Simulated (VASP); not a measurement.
Zr2BAs: electrostatic potential with optPBE-vdW

The system is Zr2BAs.

```
Zr B As
1.0
     3.80790    0.00000    0.00000
     0.00000    3.80790    0.00000
     0.00000    0.00000    4.59243
Zr B As
2 1 1
Direct
  0.50532 0.99551 0.67705
  0.01849 0.49991 0.67228
  0.50617 0.50388 0.37113
  0.49849 0.48845 0.96296
```

The cell was built by a generator and needn't be a form met in nature.

The cell isn't the ideal one: atoms moved at random, drawn with an rms of 0.05 Å.

* Program: VASP 6.6.1
* Task: electrostatic potential
* Functional: optPBE-vdW
* Potentials or basis: VASP PAW PBE potentials, release 64 (Zr_sv, B, As)
* Cutoff: 520 eV
* k mesh: 7 × 7 × 6
* Occupations: gaussian, width 0.05 eV
* Spin: no spin polarisation
* Further INCAR settings: ALGO = Fast; EDIFF = 1e-07

```
Pressure               : 64.6 GPa
Largest force          : 10.847 eV/Å
Band gap on the k mesh : none (metal or under the smearing width)
```

Forces in eV/Å, atoms in the order of the input:
```
Zr   0.589 -0.401 -5.536
Zr  -2.541  0.035 -5.472
B    0.241 -0.110  0.307
As   1.712  0.476 10.701
```

Stress tensor (GPa, compression positive):
```
65.54 -0.16  5.13
-0.16 67.14  2.87
 5.13  2.87 60.97
```

Levels at points of the mesh, in eV from the Fermi level:
```tsv
k point	band 12	band 13	band 14	band 15	band 16	band 17	band 18	band 19	band 20
(0.00, 0.00, 0.00)	-3.20	-3.14	-2.99	-2.26	-0.62	-0.59	1.11	2.13	4.11
(0.00, 0.00, 0.50)	-4.27	-3.12	-2.24	-1.02	0.53	2.52	2.53	3.23	3.67
```

It took 4 min on 1 thread of Intel(R) Xeon(R) Platinum 8488C (Sapphire Rapids), with other jobs on the host, peak memory 0.51 GiB.

Caveat: the cell as given lies far from equilibrium; the potentials were made for another functional, which shifts forces and pressure.
